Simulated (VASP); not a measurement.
# Ba8Ti8SO23 (a cell with a defect) in VASP: single point with PBE

Aim: the single point of Ba8Ti8SO23 (a cell with a defect) with PBE.

All numbers are computed with VASP 6.6.1; they aren't measurements. Logs are shortened: lines on timing, memory, paths and dates and some standing lists are left out, and cuts for length are marked.

## Step 1: The cell of the first run

The cell holds a defect, 40 atoms: a = 8.012 Å, b = 8.012 Å, c = 8.012 Å, α = 90.00°, β = 90.00°, γ = 90.00°.

## Step 2: Single point, PBE

File INCAR:

```
PREC = Accurate
ENCUT = 520
EDIFF = 1E-6
ISMEAR = 0
SIGMA = 0.01
LREAL = Auto
LASPH = T
NELM = 100
ALGO = Normal
ISIF = 2
LWAVE = F
LCHARG = F
GGA = PE
NBANDS = 186
LUSENCCL = F
```

File KPOINTS:

```
Automatic mesh
0
Gamma
  2 2 2
```

File POSCAR:

```
Ba8Ti8SO23
1.0
    8.0120000000      0.0000000000      0.0000000000
    0.0000000000      8.0120000000      0.0000000000
    0.0000000000      0.0000000000      8.0120000000
Ba Ti S O
8 8 1 23
Direct
    0.2500000000      0.2570083508      0.2570083508
    0.2500000000      0.2570083508      0.7429916492
    0.2500000000      0.7429916492      0.2570083508
    0.2500000000      0.7429916492      0.7429916492
    0.7500000000      0.2541034910      0.2541034910
    0.7500000000      0.2541034910      0.7458965090
    0.7500000000      0.7458965090      0.2541034910
    0.7500000000      0.7458965090      0.7458965090
   -0.0223019014      0.0000000000      0.0000000000
   -0.0024171171      0.0000000000      0.5000000000
   -0.0024171171      0.5000000000      0.0000000000
   -0.0008316668      0.5000000000      0.5000000000
    0.5223019014      0.0000000000      0.0000000000
    0.5024171171      0.0000000000      0.5000000000
    0.5024171171      0.5000000000      0.0000000000
    0.5008316668      0.5000000000      0.5000000000
    0.2500000000      0.0000000000      0.0000000000
    0.2500000000      0.0000000000      0.5000000000
    0.2500000000      0.5000000000      0.0000000000
    0.2500000000      0.5000000000      0.5000000000
    0.7500000000      0.0000000000      0.0000000000
    0.7500000000      0.0000000000      0.5000000000
    0.7500000000      0.5000000000      0.0000000000
    0.7500000000      0.5000000000      0.5000000000
   -0.0115941534      0.2523193079      0.0000000000
    0.0003996721      0.2514316773      0.5000000000
   -0.0115941534      0.7476806921      0.0000000000
    0.0003996721      0.7485683227      0.5000000000
    0.5115941534      0.2523193079      0.0000000000
    0.4996003279      0.2514316773      0.5000000000
    0.5115941534      0.7476806921      0.0000000000
    0.4996003279      0.7485683227      0.5000000000
   -0.0115941534      0.0000000000      0.2523193079
   -0.0115941534      0.0000000000      0.7476806921
    0.0003996721      0.5000000000      0.2514316773
    0.0003996721      0.5000000000      0.7485683227
    0.5115941534      0.0000000000      0.2523193079
    0.5115941534      0.0000000000      0.7476806921
    0.4996003279      0.5000000000      0.2514316773
    0.4996003279      0.5000000000      0.7485683227
```

Potentials or basis: VASP PAW PBE potentials, release 64 (Ba_sv, Ti_sv, S, O).

The run is started by

```bash
cat potpaw_PBE.64/Ba_sv/POTCAR potpaw_PBE.64/Ti_sv/POTCAR potpaw_PBE.64/S/POTCAR potpaw_PBE.64/O/POTCAR > POTCAR
mpirun -np 1 vasp_std > vasp.out
```

OUTCAR:

```text
PREC = Accurate
   ENCUT = 520
   EDIFF = 1E-6
   ISMEAR = 0
   LREAL = Auto
   LASPH = T
   NELM = 100
   ISIF = 2
   GGA = PE

 ion  position               nearest neighbor table
   1  0.250  0.257  0.257-  20 2.75  26 2.79  30 2.79  35 2.79  39 2.79  19 2.83  18 2.83  17 2.91
                            33 2.94  29 2.94  37 2.94  25 2.94  12 3.41  16 3.41  14 3.48  10 3.48
   2  0.250  0.257  0.743-  20 2.75  26 2.79  30 2.79  36 2.79  40 2.79  19 2.83  18 2.83  17 2.91
                            34 2.94  29 2.94  38 2.94  25 2.94  12 3.41  16 3.41  14 3.48  10 3.48
   3  0.250  0.743  0.257-  20 2.75  28 2.79  32 2.79  35 2.79  39 2.79  19 2.83  18 2.83  17 2.91
                            33 2.94  31 2.94  37 2.94  27 2.94  12 3.41  16 3.41  14 3.48  10 3.48
   4  0.250  0.743  0.743-  20 2.75  28 2.79  32 2.79  36 2.79  40 2.79  19 2.83  18 2.83  17 2.91
                            34 2.94  31 2.94  38 2.94  27 2.94  12 3.41  16 3.41  14 3.48  10 3.48
   5  0.750  0.254  0.254-  24 2.79  25 2.79  29 2.79  33 2.79  37 2.79  26 2.81  35 2.81  30 2.81
                            39 2.81  23 2.83  22 2.83  21 2.88   9 3.41  13 3.41  12 3.43  16 3.43
   6  0.750  0.254  0.746-  24 2.79  25 2.79  29 2.79  34 2.79  38 2.79  26 2.81  36 2.81  30 2.81
                            40 2.81  23 2.83  22 2.83  21 2.88   9 3.41  13 3.41  12 3.43  16 3.43
   7  0.750  0.746  0.254-  24 2.79  27 2.79  31 2.79  33 2.79  37 2.79  28 2.81  35 2.81  32 2.81
                            39 2.81  23 2.83  22 2.83  21 2.88   9 3.41  13 3.41  12 3.43  16 3.43
   8  0.750  0.746  0.746-  24 2.79  27 2.79  31 2.79  34 2.79  38 2.79  28 2.81  36 2.81  32 2.81
                            40 2.81  23 2.83  22 2.83  21 2.88   9 3.41  13 3.41  12 3.43  16 3.43
   9  0.978  0.000  0.000-  21 1.82  25 2.02  27 2.02  33 2.02  34 2.02  17 2.18   7 3.41   8 3.41
[... 37 lines left out ...]
  39  0.500  0.500  0.251-  16 1.99  15 2.01   1 2.79   3 2.79   5 2.81   7 2.81
  40  0.500  0.500  0.749-  16 1.99  15 2.01   2 2.79   4 2.79   6 2.81   8 2.81

  LATTYP: Found a simple cubic cell.
 ALAT       =     8.0120000000

  Lattice vectors:

 A1 = (   8.0120000000,   0.0000000000,   0.0000000000)
 A2 = (   0.0000000000,   8.0120000000,   0.0000000000)
 A3 = (   0.0000000000,   0.0000000000,   8.0120000000)

Analysis of symmetry for initial positions (statically):
=====================================================================
 Subroutine PRICEL returns:
 Original cell was already a primitive cell.

 Routine SETGRP: Setting up the symmetry group for a
 simple cubic supercell.

 Subroutine GETGRP returns: Found 16 space group operations
 (whereof  8 operations were pure point group operations)
 out of a pool of 48 trial point group operations.

The static configuration has the point symmetry C_4v.
 The point group associated with its full space group is D_4h.

Analysis of symmetry for dynamics (positions and initial velocities):
=====================================================================
 Subroutine PRICEL returns:
[... 184 lines left out ...]
   IALGO  =     38    algorithm
   IMIX   =      4    mixing-type and parameters
     AMIX     =   0.40;   BMIX     =  1.00
     AMIX_MAG =   1.60;   BMIX_MAG =  1.00
  volume/ion in A,a.u.               =      12.86        86.77
  Fermi-wavevector in a.u.,A,eV,Ry     =   1.397603  2.641087 26.576187  1.953295
  Thomas-Fermi vector in A             =   2.520843
   LORBIT       =      0    0 simple, 1 ext, 2 COOP (PROOUT), +10 PAW based schemes
   GGA     = PE    functional components
   LHFCALC =     F    Hartree Fock is set to
   AEXX    =    0.0000 exact exchange contribution
   IVDW    =     0    specifies the selected vdW correction
   LEPSILON=     F    determine dielectric tensor
   LRPA    =     F    only Hartree local field effects (RPA)
 non-spin polarized calculation
 Gauss-broadening in eV      SIGMA  =   0.01
  energy-cutoff  :      520.00
  volume of cell :      514.31
 maximum number of plane-waves:     13854
 NGX is ok and might be reduce to    60
   NGX = 29   NGY = 29   NGZ = 29

 number of electron     319.9999874 magnetization

 Free energy of the ion-electron system (eV)
  ---------------------------------------------------
  ext. energy  EPLUGINS =         0.00000000
  ---------------------------------------------------
  free energy    TOTEN  =      -313.69245223 eV

  energy without entropy =     -313.69245223  energy(sigma->0) =     -313.69245223

 E-fermi :   4.6056     XC(G=0): -11.3088

 val. band max:        4.5285418141   @ k =   0.0000   0.0000   0.0000
 cond. band min:       5.7128857305   @ k =   0.0000   0.0000   0.0000
 fundamental gap:      1.1843439164
 Fermi energy:         4.6056430049

 k-point     1 :       0.0000    0.0000    0.0000
  band No.  band energies     occupation
      1     -52.6362      2.00000
      2     -52.6352      2.00000
      3     -52.5657      2.00000
      4     -52.5657      2.00000
      5     -52.5647      2.00000
      6     -52.5647      2.00000
[... 1039 lines left out ...]
    171       7.2139      0.00000
    172       7.2194      0.00000
 [bands above 172 left out]

------------------------ aborting loop because EDIFF is reached ----------------------------------------

  FORCE on cell =-STRESS in cart. coord.  units (eV):
  Direction    XX          YY          ZZ          XY          YZ          ZX
  --------------------------------------------------------------------------------------
  -------------------------------------------------------------------------------------
  Total       42.8289720     21.4717282     21.4717282     -0.0000000      0.0000000      0.0000000
  in kB      133.4213745     66.8890089     66.8890089     -0.0000000      0.0000000      0.0000000
  external PRESSURE =      89.0664641 kB  Pullay stress =       0.0000000 kB

 VOLUME and BASIS-vectors are now :
 -----------------------------------------------------------------------------
  energy-cutoff  :      520.00
  volume of cell :      514.31
      direct lattice vectors                 reciprocal lattice vectors
     8.012000000  0.000000000  0.000000000     0.124812781  0.000000000  0.000000000
     0.000000000  8.012000000  0.000000000     0.000000000  0.124812781  0.000000000
     0.000000000  0.000000000  8.012000000     0.000000000  0.000000000  0.124812781

 POSITION                                       TOTAL-FORCE (eV/Angst)
 -----------------------------------------------------------------------------------
      2.00300      2.05915      2.05915        -0.000000     -0.013520     -0.013520
      2.00300      2.05915      5.95285        -0.000000     -0.013520      0.013520
      2.00300      5.95285      2.05915        -0.000000      0.013520     -0.013520
      2.00300      5.95285      5.95285        -0.000000      0.013520      0.013520
      6.00900      2.03588      2.03588        -0.000000      0.000502      0.000502
      6.00900      2.03588      5.97612        -0.000000      0.000502     -0.000502
[... 32 lines left out ...]
      4.00280      4.00600      2.01447         0.001944     -0.000000     -0.016613
      4.00280      4.00600      5.99753         0.001944      0.000000      0.016613
 -----------------------------------------------------------------------------------
    total drift:                                0.000000      0.000000     -0.000000

  FREE ENERGIE OF THE ION-ELECTRON SYSTEM (eV)
  ---------------------------------------------------
  free  energy   TOTEN  =      -313.6924522344 eV

  energy  without entropy=     -313.6924522344  energy(sigma->0) =     -313.69245223
```

Wall time 3.3 min (1 × NVIDIA H100 80GB with 1 thread of AMD EPYC 7R13 (Zen 3), shared host); peak memory 1.7 GiB.

What came out:

| Property | Result |
| --- | --- |
| Free energy | -313.6925 eV |
| Pressure | 8.9 GPa |
| Largest force | 0.098 eV/Å |
| Band gap on the k mesh | 1.18 eV |

Forces on the atoms (eV/Å):
```
Ba   0.000 -0.014 -0.014
Ba   0.000 -0.014  0.014
Ba   0.000  0.014 -0.014
Ba   0.000  0.014  0.014
Ba   0.000  0.001  0.001
Ba   0.000  0.001 -0.001
Ba   0.000 -0.001  0.001
Ba   0.000 -0.001 -0.001
Ti   0.098  0.000  0.000
Ti  -0.016  0.000  0.000
Ti  -0.016  0.000  0.000
Ti   0.006  0.000  0.000
Ti  -0.098  0.000  0.000
Ti   0.016  0.000  0.000
Ti   0.016  0.000  0.000
Ti  -0.006  0.000  0.000
S    0.000  0.000  0.000
O    0.000  0.000  0.000
O    0.000  0.000  0.000
O    0.000  0.000  0.000
O    0.000  0.000  0.000
O    0.000  0.000  0.000
O    0.000  0.000  0.000
O    0.000  0.000  0.000
O    0.028 -0.009  0.000
O   -0.002 -0.017  0.000
O    0.028  0.009  0.000
O   -0.002  0.017  0.000
O   -0.028 -0.009  0.000
O    0.002 -0.017  0.000
O   -0.028  0.009  0.000
O    0.002  0.017  0.000
O    0.028  0.000 -0.009
O    0.028  0.000  0.009
O   -0.002  0.000 -0.017
O   -0.002  0.000  0.017
O   -0.028  0.000 -0.009
O   -0.028  0.000  0.009
O    0.002  0.000 -0.017
O    0.002  0.000  0.017
```

Caveat: spin-orbit coupling is left out, which moves the levels of the heavy elements.
